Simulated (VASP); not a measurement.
Consider the following.

```
FeCl4
1.0
    3.43479    -4.35977     0.00000
    3.43479     4.35977     0.00000
    0.00000     0.00000     3.28905
Fe Cl
1 4
Direct
  0.50000   0.50000   0.50000
  0.74510   0.25490   0.50000
  0.25490   0.74510   0.50000
  0.28129   0.28129   0.00000
  0.71871   0.71871   0.00000
```

These are LDA (Ceperley-Alder, Perdew-Zunger), VASP's LDA PAW potentials (set 64) (plane waves; VASP) values and carry that method's errors. Run with 400 eV cut-off, 7×7×10 Γ-centred mesh, tetrahedra with Blöchl corrections, potentials Fe Cl.

The run has a spin-polarised start. Other spin orders were not tried in this run.

Tabulate the total density of states (states/eV per cell) against energy (eV; zero at the valence-band maximum or, without a gap, the Fermi level).

| E (eV) | DOS (states/eV) |
|---|---|
| -9.98 | 0.00 |
| -9.62 | 0.00 |
| -9.26 | 0.00 |
| -8.90 | 0.00 |
| -8.66 | 0.00 |
| -8.30 | 0.00 |
| -7.94 | 0.00 |
| -7.58 | 0.00 |
| -7.22 | 0.00 |
| -6.86 | 0.00 |
| -6.50 | 0.00 |
| -6.14 | 0.30 |
| -5.90 | 1.40 |
| -5.54 | 2.43 |
| -5.18 | 3.15 |
| -4.82 | 5.95 |
| -4.46 | 5.49 |
| -4.10 | 3.37 |
| -3.74 | 3.95 |
| -3.38 | 3.05 |
| -3.14 | 3.45 |
| -2.78 | 5.38 |
| -2.42 | 3.62 |
| -2.06 | 3.26 |
| -1.70 | 5.12 |
| -1.34 | 5.87 |
| -0.98 | 5.07 |
| -0.62 | 9.71 |
| -0.38 | 2.75 |
| -0.02 | 1.98 |
| 0.34 | 3.32 |
| 0.70 | 3.58 |
| 1.06 | 1.62 |
| 1.42 | 4.86 |
| 1.78 | 2.13 |
| 2.14 | 2.45 |
| 2.38 | 0.17 |
| 2.74 | 0.00 |
| 3.10 | 0.00 |
| 3.46 | 0.00 |
Within 2 eV below the Fermi level the largest weight inside VASP's projection spheres is Cl p, then Fe d.

The structure comes from a computed database's FeCl4 entry (Cmmm); how it stands against other phases isn't given here. It was relaxed first, which changed the volume by -20 %.
